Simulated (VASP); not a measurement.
**Y2In4AsS8 (a cell with a defect): single point with PBE**

Crystal: Y2In4AsS8 (a cell with a defect).

```
Y In S As
1.0
     0.16322    5.35341    5.38272
     5.49580    0.03882    5.50713
     5.43278    5.41479    0.10184
Y In S As
2 4 8 1
Direct
  0.99769 0.00119 0.00696
  0.25045 0.24078 0.25609
  0.62716 0.60859 0.63564
  0.11606 0.63976 0.61648
  0.62214 0.61948 0.13665
  0.61777 0.13056 0.63934
  0.33705 0.43227 0.38757
  0.40895 0.83859 0.87686
  0.36254 0.39900 0.83737
  0.86904 0.40656 0.87975
  0.84044 0.37068 0.39454
  0.87085 0.86278 0.87258
  0.39673 0.82759 0.39451
  0.90738 0.82685 0.40252
  0.59733 0.10323 0.32805
```

The cell was built by a generator and needn't be a form met in nature.

```yaml
Program: VASP 6.6.1
Task: single point
Functional: PBE
Potentials_or_basis: VASP PAW PBE potentials, release 64 (Y_sv, In_d, S, As)
Cutoff: 520 eV
k_mesh: 3 × 3 × 3
Occupations: fermi-dirac, width 0.1 eV
Spin: no spin polarisation
Dipole_correction: no
Further_INCAR_settings: LREAL = Auto; ALGO = Fast; EDIFF = 1e-07; NBANDS = 76
```

| Quantity | Value |
| --- | --- |
| Pressure | 18.4 GPa |
| Largest force | 2.966 eV/Å |
| Band gap on the k mesh | none (metal or under the smearing width) |

Forces in eV/Å, atoms in the order of the input:
```
Y   -0.315 -0.782  0.759
Y   -0.332 -1.009 -0.235
In  -0.008  0.565  0.058
In   1.860  2.306 -0.135
In  -0.143 -0.253  0.207
In   0.179  0.367 -0.800
S   -1.219 -1.484 -0.136
S    0.308  0.042  0.593
S    0.322  1.043 -0.485
S   -0.336 -0.079  0.179
S    0.204  0.159  0.325
S   -0.051 -0.451 -0.324
S    0.357 -0.743  0.058
S   -1.434 -0.858 -0.873
As   0.608  1.177  0.807
```

Stress tensor (GPa, compression positive):
```
18.91 -3.93 -0.55
-3.93 21.27  0.23
-0.55  0.23 14.95
```

Levels at points of the mesh, in eV from the Fermi level:
| k point | band 61 | band 62 | band 63 | band 64 | band 65 | band 66 |
| --- | --- | --- | --- | --- | --- | --- |
| (0.00, 0.00, 0.00) | -2.48 | -1.87 | -1.55 | -0.54 | -0.31 | 0.12 |

Run time: 29 min on 1 thread of Intel(R) Xeon(R) 6975P-C (Granite Rapids), with other jobs on the host, peak memory 0.61 GiB.

Caveat: so large a pressure means that the cell lies far from this level's equilibrium, or that cutoff or potentials fall short.
